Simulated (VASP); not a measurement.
```
CELL_PARAMETERS angstrom
      2.81549     0.00000     0.00000
      0.00000     2.92647     0.00000
      0.00000     0.00000     2.83079
ATOMIC_POSITIONS crystal
  Cr 0.00000 0.00000 0.00000
  Cr 0.50954 0.50000 0.50000
```
Starting moments (μB, in the order of the record's atoms Cr Cr): 1.5 -1.5.

The base run (VASP): PBE GGA, plane waves, VASP's PBE PAW potentials (set 64). Numerical set-up: 400 eV cut-off, 12×11×12 Γ-centred mesh, first-order Methfessel-Paxton smearing of 0.10 eV, potentials Cr_pv.

One setting is varied; ΔE counts from the base run. The base run took about 3 core-minutes. Times come from single runs on busy shared machines, so they are rough: good to a factor of about 2.

The base run's pressure lies -1.48 GPa from that at 700 eV (Pulay error).

```tsv
setting	cost over the base run	electronic steps	bands	ΔE (meV/atom)	pressure (GPa)
ISPIN = 1, the spin start removed	about 1/3	13	16	14.3	-4.20
MAGMOM = 0 0	within a factor of 2	13	16	14.3	-4.21
NUPDOWN = 2	within a factor of 2	14	16	604.0	4.60
MAGMOM = 1.5 1.5	within a factor of 2	14	18	14.3	-4.28
base run	reference	16	16	0.0	0.28
NUPDOWN = 1	within a factor of 2	17	16	185.7	-2.11
MAGMOM = 3.5 0.5	within a factor of 2	19	18	0.0	0.24
NUPDOWN = 0	within a factor of 2	16	16	0.0	0.28
MAGMOM = 0.3 -0.3	within a factor of 2	21	16	14.3	-4.28
```

MAGMOM sets only the starting moments. The starts 1.5 1.5 and 0.3 -0.3 end at the energy of the run without spin polarisation, 14.3 meV/atom above the antiferromagnetic base run, so 14.3 meV/atom is not the energy of a ferromagnetic order.

Left out are runs that failed, have no time on record or changed the cell.

The compound is Cr in the bcc, AFM order structure. The cell was not relaxed at this level, it is distorted from the ideal structure.
